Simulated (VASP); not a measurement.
Band gaps of BaMg₂P₂ (space group P-3m1) from VASP (PAW), without and with spin-orbit coupling. Semilocal levels are at their own relaxed cell, hybrids and mBJ at PBE's; 0.00 means no gap at that level.  Unless said otherwise, spin-orbit coupling is left out, though it shifts the bands of the heavy elements here.

The cell of the PBEsol run:

Space group P-3m1 (No. 164); a = 4.352 Å, b = 4.352 Å, c = 7.523 Å, α = 90.00°, β = 90.00°, γ = 120.00°

| atom | site | symmetry | x | y | z |
|---|---|---|---|---|---|
| Ba | 1a | -3m. | 0.0000 | 0.0000 | 0.0000 |
| Mg | 2d | 3m. | 0.6667 | 0.3333 | 0.3766 |
| P | 2d | 3m. | 0.3333 | 0.6667 | 0.2746 |

| level | gap without SOC (eV) | gap with SOC (eV) | shift (eV) |
|---|---|---|---|
| PBEsol | 1.04 | (withheld) | (withheld) |
| r2SCAN | 1.42 | (withheld) | (withheld) |

**Question.** Complete the blanks.

**Answer.** 
- r2SCAN, gap with SOC (eV): 1.40
- r2SCAN, shift (eV): -0.03 (from the unrounded gaps)
- PBEsol, gap with SOC (eV): 1.01
- PBEsol, shift (eV): -0.03

Only levels that ran to the end are used. Left out are those held back, those with too coarse a band path, GW runs whose mesh misses a band edge, hybrids' fits of cells that aren't cubic and levels without matching references; a question may draw on a part of the rest.

The structure comes from a computed database's BaMg2P2 entry (P-3m1); how it stands against other phases isn't given here.
